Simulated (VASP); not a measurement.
Given:

```xyz
1
Lattice="-1.5651 1.5651 1.5651 1.5651 -1.5651 1.5651 1.5651 1.5651 -1.5651" Properties=species:S:1:pos:R:3 pbc="T T T"
Mo     0.0000     0.0000     0.0000
```

Method: PBEsol GGA, VASP's PBE PAW potentials (set 64) (plane waves; VASP). Run with 480 eV cut-off, 20×20×20 Γ-centred mesh, first-order Methfessel-Paxton smearing of 0.10 eV, potentials Mo_sv.

Stress in GPa, positive for a compressed cell; the cube axes lie along x, y and z, and the ions stay on their sites.

```
strain                         σxx     σyy    σzz
--------------------------  ------  ------  -----
none                          0.57    0.57   0.57
εxx = +0.5 %, εyy = +0.5 %   -2.71   -2.71  -1.17
εxx = -0.5 %, εyy = -0.5 %    3.97    3.97   2.42
εxx = +1.0 %, εyy = +1.0 %   -5.86   -5.86  -2.78
εxx = -1.0 %, εyy = -1.0 %    7.54    7.54   4.39
εxx = +1.5 %, εyy = +1.5 %   -8.88   -8.88  -4.28
εxx = -1.5 %, εyy = -1.5 %   11.28   11.28   6.45
εxx = +2.0 %, εyy = +2.0 %  -11.76  -11.76  -5.70
εxx = -2.0 %, εyy = -2.0 %   15.19   15.19   8.60
```

**Question.** Fit C11 and C12 to these rows, and predict the stress for εxx = -3.0 %, εyy = -3.0 %.

**Answer.** Least squares on Δσ_i = −C11 ε_i − C12 (ε_j + ε_k) over all components shown gives C11 = 494 GPa and C12 = 179 GPa, and so σxx, σyy, σzz = 20.75, 20.75, 11.30 GPa. The run gave 23.71, 23.71, 13.07 GPa; the difference holds the non-linear terms and numerical noise.

Left out are shears, moved atoms, failed runs and, from the fit, strains over 2.5 %.

The compound is Mo in the bcc structure.
